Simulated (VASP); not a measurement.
All values below come from PBEsol GGA, VASP's PBE PAW potentials (set 64) (plane waves; VASP 6.6.1).

Input for VASP

KPOINTS:
```
Automatic mesh
0
Gamma
4 4 4
0.5 0.5 0.5
```

INCAR:
```
! general
SYSTEM =SnTe
PREC   =Accurate
ENCUT  =300
LREAL  =.False.
LASPH  =.True.

! electronic loop
EDIFF  =1E-6
NELM   =100
ALGO   =Normal
LMAXMIX=4

! smearing
ISMEAR =1
SIGMA  =0.1

! functional
GGA    =PS

! ions
ISIF   =2

! output
LWAVE  =.False.
LCHARG =.False.
```

File POSCAR:
```
SnTe
1
    0.0000000000     3.1858150000     3.1858150000
    3.1858150000     0.0000000000     3.1858150000
    3.1858150000     3.1858150000     0.0000000000
Sn Te
1 1
Direct
  0.0109510000   0.0045450000  -0.0033620000
  0.4890490000   0.4954550000   0.5033620000
```

POTCAR, in this order: Sn_d Te (PBE.64 set). Program: vasp_std.

The run wrote:

### OSZICAR
```
       N       E                     dE             d eps       ncg     rms          rms(c)
DAV:   1     0.100807408649E+03    0.10081E+03   -0.73717E+03  3620   0.113E+03
DAV:   2    -0.624825501751E+00   -0.10143E+03   -0.99982E+02  3962   0.287E+02
DAV:   3    -0.821224289087E+01   -0.75874E+01   -0.75258E+01  4640   0.821E+01
DAV:   4    -0.838586728401E+01   -0.17362E+00   -0.17356E+00  4050   0.136E+01
DAV:   5    -0.839207821394E+01   -0.62109E-02   -0.62109E-02  4768   0.227E+00    0.451E+00
DAV:   6    -0.832929734818E+01    0.62781E-01   -0.14744E-01  4542   0.309E+00    0.282E+00
DAV:   7    -0.832683714093E+01    0.24602E-02   -0.50800E-02  4222   0.138E+00    0.756E-01
DAV:   8    -0.832640296357E+01    0.43418E-03   -0.71708E-03  4010   0.786E-01    0.170E-01
DAV:   9    -0.832646295126E+01   -0.59988E-04   -0.63082E-04  4180   0.250E-01    0.320E-02
DAV:  10    -0.832644764800E+01    0.15303E-04   -0.72604E-05  4294   0.801E-02    0.218E-02
DAV:  11    -0.832644836346E+01   -0.71546E-06   -0.29882E-05  4202   0.456E-02    0.228E-02
DAV:  12    -0.832644796894E+01    0.39452E-06   -0.24531E-06  3536   0.110E-02
   1 F= -.83264480E+01 E0= -.83266452E+01  d E =0.591710E-03
```

File OUTCAR:
```
------------------------ aborting loop because EDIFF is reached ----------------------------------------
  FORCE on cell =-STRESS in cart. coord.  units (eV):
  Direction    XX          YY          ZZ          XY          YZ          ZX
  --------------------------------------------------------------------------------------
  Total       -0.6848640     -0.6600612     -0.5726611      0.0027741      0.0284225      0.0046086
  in kB      -16.9677112    -16.3532156    -14.1878512      0.0687293      0.7041758      0.1141807
  external PRESSURE =     -15.8362593 kB  Pullay stress =       0.0000000 kB
  volume of cell :       64.67
      direct lattice vectors                 reciprocal lattice vectors
     0.000000000  3.185815000  3.185815000    -0.156945711  0.156945711  0.156945711
     3.185815000  0.000000000  3.185815000     0.156945711 -0.156945711  0.156945711
     3.185815000  3.185815000  0.000000000     0.156945711  0.156945711 -0.156945711
 POSITION                                       TOTAL-FORCE (eV/Angst)
 -----------------------------------------------------------------------------------
      3.18958      3.20999      0.04937         0.000764      0.004060      0.004460
      3.18205      3.16164      3.13645        -0.000764     -0.004060     -0.004460
 -----------------------------------------------------------------------------------
    total drift:                               -0.000090     -0.000317      0.000170
  FREE ENERGIE OF THE ION-ELECTRON SYSTEM (eV)
  ---------------------------------------------------
  free  energy   TOTEN  =        -8.3264479689 eV

  energy  without entropy=       -8.3270396788  energy(sigma->0) =       -8.32664521
```
(Selected blocks of OUTCAR.)

At this cut-off the stress carries a Pulay error, which pulls relaxed volumes low.

The structure comes from a computed database's SnTe entry; how it stands against other phases isn't given here. The cell was not relaxed at this level, atoms are displaced from their ideal sites. The k-mesh is coarse (spacing up to 0.43 per Å, 2π included), so the numbers may not be converged in it. The run is one of a series of settings (KPOINTS 4×4×4 Γ-centred mesh shifted by (0.5, 0.5, 0.5) against the base run), some of them coarse on purpose.
